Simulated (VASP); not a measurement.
# VSCl₂F: constrained RPA: how the levels kept from screening move one pair's Coulomb integrals

VSCl₂F, molecule in box, 5 atoms in the cell. PBE, constrained RPA for the effective Coulomb interaction; PAW potentials F_GW, V_sv_GW, S_GW, Cl_GW (PBE set).

Room added around the molecule (Å): 8; Target states: HOMO and LUMO; Empty bands asked for: 405; Cutoff of the response function (eV): 80.

## Input

INCAR.step1:
```
ENCUT = 490 ; PREC = Accurate
ISMEAR = -1 ; SIGMA = 0.02
LASPH = True ; EDIFF = 1E-7
GGA = PE ; ALGO = Normal
NELM = 150 ; LWAVE = True
LCHARG = False
```

INCAR.step2, as INCAR.step1 but for:
```
- NELM = 150
+ NELM = 40
+ NELMIN = 12
+ NBANDS = 425
+ LOPTICS = True
```

INCAR.step3:
```
ENCUT = 490 ; PREC = Accurate
ISMEAR = -1 ; SIGMA = 0.02
LASPH = True ; GGA = PE
ALGO = CRPA ; NBANDS = 428
ENCUTGW = 80 ; PRECFOCK = Fast
LOCALIZED_BASIS = BLOCH ; LWAVE = False
LCHARG = False ; NTARGET_STATES = 20 21
```

INCAR.step4, as INCAR.step3 but for:
```
+ NCRPA_BANDS = 20 21
```

INCAR.step5 to INCAR.step6 change the same tag again: NCRPA_BANDS = 19 20 21 22, 18 19 20 21 22 23.

KPOINTS:
```
k-points
0
Gamma
  1 1 1
```

POSCAR:
```
VSCl2F
1.0
   11.2600000000      0.0000000000      0.0000000000
    0.0000000000     11.1300000000      0.0000000000
    0.0000000000      0.0000000000     10.7400000000
F V S Cl
1 1 1 2
Direct
    0.4874467100      0.4418418700      0.6277327800
    0.5077309000      0.4584007200      0.4710102400
    0.6447735300      0.3594249800      0.4184869700
    0.3552264700      0.3989398000      0.3722672200
    0.5446936100      0.6405750200      0.4266340700
```

Commands (each step's output is kept before the next begins):
```
cat potpaw_PBE.64/F_GW/POTCAR potpaw_PBE.64/V_sv_GW/POTCAR potpaw_PBE.64/S_GW/POTCAR potpaw_PBE.64/Cl_GW/POTCAR > POTCAR
cp INCAR.step1 INCAR
mpirun -np 4 vasp_std > vasp.out
cp INCAR.step2 INCAR
mpirun -np 4 vasp_std > vasp.out
cp INCAR.step3 INCAR
mpirun -np 4 vasp_std > vasp.out
rm WFULL*.tmp
cp INCAR.step4 INCAR
mpirun -np 4 vasp_std > vasp.out
rm WFULL*.tmp
cp INCAR.step5 INCAR
mpirun -np 4 vasp_std > vasp.out
rm WFULL*.tmp
cp INCAR.step6 INCAR
mpirun -np 4 vasp_std > vasp.out
```

## Result

- Smallest screened Coulomb mean in the table (eV): 6.29
- Largest (eV): 6.32

The same integrals with different levels kept from screening:

| Transitions left out of the screening | Number of target states | Screened Coulomb mean (eV) | Screened exchange between states (eV) | Bare exchange between states (eV) |
|---|---|---|---|---|
| nothing | 2 | 6.29 | 0.11 | 0.18 |
| HOMO and LUMO (bands 20 to 21) | 2 | 6.29 | 0.11 | 0.18 |
| HOMO-1 to LUMO+1 (bands 19 to 22) | 2 | 6.31 | 0.12 | 0.18 |
| HOMO-2 to LUMO+2 (bands 18 to 23) | 2 | 6.32 | 0.12 | 0.18 |

Target levels:

| Band | Energy (eV) | Occupation |
|---|---|---|
| 20 | -6.81 | 1.00 |
| 21 | -4.31 | 0.00 |

Limits: another level lies only 0.09 eV from the targets, so small changes of the settings can swap it in.

VASP 6.6.1 took 568 s on 4 cores (Intel Xeon Platinum 8375C @ 2.90GHz (Ice Lake)), a shared host.
